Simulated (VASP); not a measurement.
# TcS2 (R-3m) in VASP: further runs, part 2 of 2

VASP 6.6.1. The steps go on from the part before.

## (3) Single point, LDA+U, collinear spin, ferromagnetic start

INCAR

```
SYSTEM = TcS2
PREC = Accurate
ENCUT = 520
EDIFF = 1E-6
ISMEAR = 0
SIGMA = 0.05
LREAL = .False.
LASPH = .True.
NELM = 80
ALGO = Normal
ISIF = 2
LWAVE = .False.
LCHARG = .False.
ISPIN = 2
MAGMOM = 0.5 0 0
LORBIT = 11
NUPDOWN = 1
LMAXMIX = 4
LDAU = .True.
LDAUTYPE = 2
LDAUL = 2 -1
LDAUU = 7 0
LDAUJ = 0 0
LDAUPRINT = 1
NBANDS = 24
```

KPOINTS

```
regular mesh
0
Gamma
  6 6 6
  0 0 0
```

POSCAR

```
TcS2
1.0
    1.8329162900      1.0582347200      5.5415962700
   -1.8329162900      1.0582347200      5.5415962700
    0.0000000000     -2.1164694300      5.5415962700
Tc S
1 2
Direct
    0.0000000000      0.0000000000      0.0000000000
    0.2520000000      0.2520000000      0.2520000000
    0.7480000000      0.7480000000      0.7480000000
```

Potentials or basis: VASP PAW LDA potentials, release 64 (Tc_pv, S).

On the command line:

```sh
$ cat potpaw_LDA.64/Tc_pv/POTCAR potpaw_LDA.64/S/POTCAR > POTCAR
$ mpirun -np 1 vasp_std > vasp.out
```

OUTCAR:

```text
SYSTEM = TcS2
   PREC = Accurate
   ENCUT = 520
   EDIFF = 1E-6
   ISMEAR = 0
   LREAL = .False.
   LASPH = .True.
   NELM = 80
   ISIF = 2
   ISPIN = 2
   LORBIT = 11
   NUPDOWN = 1

 ion  position               nearest neighbor table
   1  0.000  0.000  0.000-   3 2.51   3 2.51   2 2.51   2 2.51   3 2.51   2 2.51
   2  0.252  0.252  0.252-   1 2.51   1 2.51   1 2.51
   3  0.748  0.748  0.748-   1 2.51   1 2.51   1 2.51

  LATTYP: Found a trigonal (rhomboedric) cell.
 ALAT       =     5.9320091089
 COS(alpha) =     0.8090535268

  Lattice vectors:

 A1 = (   1.8329162900,   1.0582347200,   5.5415962700)
 A2 = (  -1.8329162900,   1.0582347200,   5.5415962700)
 A3 = (   0.0000000000,  -2.1164694300,   5.5415962700)

Analysis of symmetry for initial positions (statically):
=====================================================================
 Subroutine PRICEL returns:
 Original cell was already a primitive cell.

 Routine SETGRP: Setting up the symmetry group for a
 trigonal (rhombohedral) supercell.

 Subroutine GETGRP returns: Found 12 space group operations
 (whereof 12 operations were pure point group operations)
 out of a pool of 12 trial point group operations.

The static configuration has the point symmetry D_3d.

Analysis of symmetry for dynamics (positions and initial velocities):
=====================================================================
 Subroutine PRICEL returns:
 Original cell was already a primitive cell.

 Routine SETGRP: Setting up the symmetry group for a
 trigonal (rhombohedral) supercell.

 Subroutine GETGRP returns: Found 12 space group operations
 (whereof 12 operations were pure point group operations)
 out of a pool of 12 trial point group operations.

The dynamic configuration has the point symmetry D_3d.

Analysis of structural, dynamic, and magnetic symmetry:
=====================================================================
 Subroutine PRICEL returns:
 Original cell was already a primitive cell.

 Routine SETGRP: Setting up the symmetry group for a
 trigonal (rhombohedral) supercell.

 Subroutine GETGRP returns: Found 12 space group operations
 (whereof 12 operations were pure point group operations)
 out of a pool of 12 trial point group operations.

The overall configuration has the point symmetry D_3d.

 Subroutine INISYM returns: Found 12 space group operations
 (whereof 12 operations are pure point group operations),
 and found     1 'primitive' translations

----------------------------------------------------------------------------------------

                                     Primitive cell

  volume of cell :      64.4927

  direct lattice vectors                    reciprocal lattice vectors
     1.832916290  1.058234720  5.541596270     0.272789326  0.157494991  0.060151140
    -1.832916290  1.058234720  5.541596270    -0.272789326  0.157494991  0.060151140
     0.000000000 -2.116469430  5.541596270     0.000000000 -0.314989981  0.060151140

  length of vectors
     5.932009109  5.932009109  5.932009109     0.320681849  0.320681849  0.320681848

[... 114 lines left out ...]
   IVDW    =     0    specifies the selected vdW correction
   LEPSILON=     F    determine dielectric tensor
   LRPA    =     F    only Hartree local field effects (RPA)
 spin polarized calculation
 Gauss-broadening in eV      SIGMA  =   0.05
  energy-cutoff  :      520.00
  volume of cell :       64.49
 maximum number of plane-waves:      1751
 NGX is ok and might be reduce to    48
   NGX = 23   NGY = 23   NGZ = 23

atom =   1  type =  1  l = 2

 onsite density matrix

spin component  1

  0.7645 -0.0000  0.0000 -0.2012  0.0000
 -0.0000  0.6578 -0.0000  0.0000 -0.2012
  0.0000 -0.0000  0.0776 -0.0000  0.0000
 -0.2012  0.0000 -0.0000  0.6578 -0.0000
  0.0000 -0.2012  0.0000 -0.0000  0.7645

spin component  2

  0.1978  0.0000  0.0000  0.1619  0.0000
  0.0000  0.2914  0.0000 -0.0000  0.1619
  0.0000  0.0000  0.9115 -0.0000  0.0000
  0.1619 -0.0000 -0.0000  0.2914  0.0000
  0.0000  0.1619  0.0000  0.0000  0.1978

 occupancies and eigenvectors

  o =  0.0761  v =  0.0000  0.0000  0.0000  0.0000  0.0000 -0.7993  0.0000  0.0000  0.6009  0.0000      0.0000  0.0000  0.0000  0.0000  0.0000  0.0000  0.0000  0.0000  0.0000  0.0000
  o =  0.0761  v =  0.0000  0.0000  0.0000  0.0000  0.0000  0.0000 -0.6009 -0.0000 -0.0000  0.7993      0.0000  0.0000  0.0000  0.0000  0.0000  0.0000  0.0000  0.0000  0.0000  0.0000
  o =  0.0776  v =  0.0000 -0.0000 -1.0000  0.0000  0.0000  0.0000  0.0000  0.0000  0.0000  0.0000      0.0000  0.0000  0.0000  0.0000  0.0000  0.0000  0.0000  0.0000  0.0000  0.0000
  o =  0.4131  v =  0.0000  0.0000  0.0000  0.0000  0.0000 -0.6009  0.0000 -0.0000 -0.7993 -0.0000      0.0000  0.0000  0.0000  0.0000  0.0000  0.0000  0.0000  0.0000  0.0000  0.0000
  o =  0.4131  v =  0.0000  0.0000  0.0000  0.0000  0.0000  0.0000  0.7993 -0.0000 -0.0000  0.6009      0.0000  0.0000  0.0000  0.0000  0.0000  0.0000  0.0000  0.0000  0.0000  0.0000
  o =  0.5030  v =  0.6097  0.0000 -0.0000  0.7926 -0.0000  0.0000  0.0000  0.0000  0.0000  0.0000      0.0000  0.0000  0.0000  0.0000  0.0000  0.0000  0.0000  0.0000  0.0000  0.0000
  o =  0.5030  v =  0.0000 -0.7926 -0.0000  0.0000 -0.6097  0.0000  0.0000  0.0000  0.0000  0.0000      0.0000  0.0000  0.0000  0.0000  0.0000  0.0000  0.0000  0.0000  0.0000  0.0000
  o =  0.9115  v =  0.0000  0.0000  0.0000  0.0000  0.0000  0.0000  0.0000  1.0000 -0.0000  0.0000      0.0000  0.0000  0.0000  0.0000  0.0000  0.0000  0.0000  0.0000  0.0000  0.0000
  o =  0.9193  v = -0.7926  0.0000 -0.0000  0.6097 -0.0000  0.0000  0.0000  0.0000  0.0000  0.0000      0.0000  0.0000  0.0000  0.0000  0.0000  0.0000  0.0000  0.0000  0.0000  0.0000
  o =  0.9193  v =  0.0000 -0.6097  0.0000  0.0000  0.7926  0.0000  0.0000  0.0000  0.0000  0.0000      0.0000  0.0000  0.0000  0.0000  0.0000  0.0000  0.0000  0.0000  0.0000  0.0000

 number of electron      24.9999999 magnetization       1.0000101

 Free energy of the ion-electron system (eV)
  ---------------------------------------------------
  ext. energy  EPLUGINS =         0.00000000
  ---------------------------------------------------
  free energy    TOTEN  =       -14.71714655 eV

  energy without entropy =      -14.71714655  energy(sigma->0) =      -14.71714655

 E-fermi :   5.0541     XC(G=0): -10.1941

 val. band max:        4.8560525265   @ k =   0.0000   0.0000   0.0000
 cond. band min:       5.7141315108   @ k =   0.5000   0.5000   0.5000
 fundamental gap:      0.8580789843
 Fermi energy:         5.0540522167

 spin component 1

 k-point     1 :       0.0000    0.0000    0.0000
  band No.  band energies     occupation
      1     -35.4551      1.00000
      2     -35.4551      1.00000
      3     -34.9755      1.00000
      4      -8.7074      1.00000
      5      -6.8772      1.00000
      6      -0.6857      1.00000
[... 1289 lines left out ...]
     23      16.2060      0.00000
     24      18.2360      0.00000

 [... further k-points ...]
[... 5 lines left out ...]
  --------------------------------------------------------------------------------------
  -------------------------------------------------------------------------------------
  Total       -4.7603440     -4.7603441     -1.9397585      0.0000000     -0.0000000     -0.0000000
  in kB     -118.2600764   -118.2600771    -48.1889512      0.0000000     -0.0000000     -0.0000000
  external PRESSURE =     -94.9030349 kB  Pullay stress =       0.0000000 kB

 VOLUME and BASIS-vectors are now :
 -----------------------------------------------------------------------------
  energy-cutoff  :      520.00
  volume of cell :       64.49
      direct lattice vectors                 reciprocal lattice vectors
     1.832916290  1.058234720  5.541596270     0.272789326  0.157494991  0.060151140
    -1.832916290  1.058234720  5.541596270    -0.272789326  0.157494991  0.060151140
     0.000000000 -2.116469430  5.541596270     0.000000000 -0.314989981  0.060151140

 POSITION                                       TOTAL-FORCE (eV/Angst)
 -----------------------------------------------------------------------------------
      0.00000      0.00000      0.00000         0.000000     -0.000000     -0.000000
      0.00000      0.00000      4.18945         0.000000      0.000000      0.722320
      0.00000      0.00000     12.43534         0.000000     -0.000000     -0.722320
 -----------------------------------------------------------------------------------
    total drift:                               -0.000000      0.000000     -0.000000

  FREE ENERGIE OF THE ION-ELECTRON SYSTEM (eV)
  ---------------------------------------------------
  free  energy   TOTEN  =       -14.7171465543 eV

  energy  without entropy=      -14.7171465543  energy(sigma->0) =      -14.71714655

 total charge

# of ion       s       p       d       tot
------------------------------------------
    1        0.358   6.403   4.770  11.531
    2        1.352   2.313   0.000   3.665
    3        1.352   2.313   0.000   3.665
--------------------------------------------------
tot          3.062  11.030   4.770  18.862

 magnetization (x)

# of ion       s       p       d       tot
------------------------------------------
    1        0.017   0.018   1.027   1.061
    2       -0.000  -0.027   0.000  -0.027
    3       -0.000  -0.027   0.000  -0.027
--------------------------------------------------
tot          0.017  -0.037   1.027   1.007
```

It took 4.4 min on 1 thread of Intel Xeon Platinum 8375C at 2.90GHz (Ice Lake), shared host; peak memory 0.3 GiB.

Results:

```yaml
Free_energy: -14.7171 eV
Pressure: -9.5 GPa
Largest_force: 0.722 eV/Å
Net_moment: 1.00 μB per cell
Site_moments: Tc +1.06; S -0.03 μB
Valence_electrons_inside_the_program's_atomic_spheres: Tc 11.53; S 3.67
```

Forces on the atoms (eV/Å):
```
Tc   0.000  0.000  0.000
S    0.000  0.000  0.722
S    0.000  0.000 -0.722
```

Eigenvalues of the final occupation matrices:
| site | spin | trace | eigenvalues |
| --- | --- | --- | --- |
| site 1 d | 1 | 2.92 | 0.08 0.50 0.50 0.92 0.92 |
| site 1 d | 2 | 1.89 | 0.08 0.08 0.41 0.41 0.91 |

Caveat: the total moment is fixed, so each spin has its own Fermi level. The state reached can hang on the start; a lower one may exist.
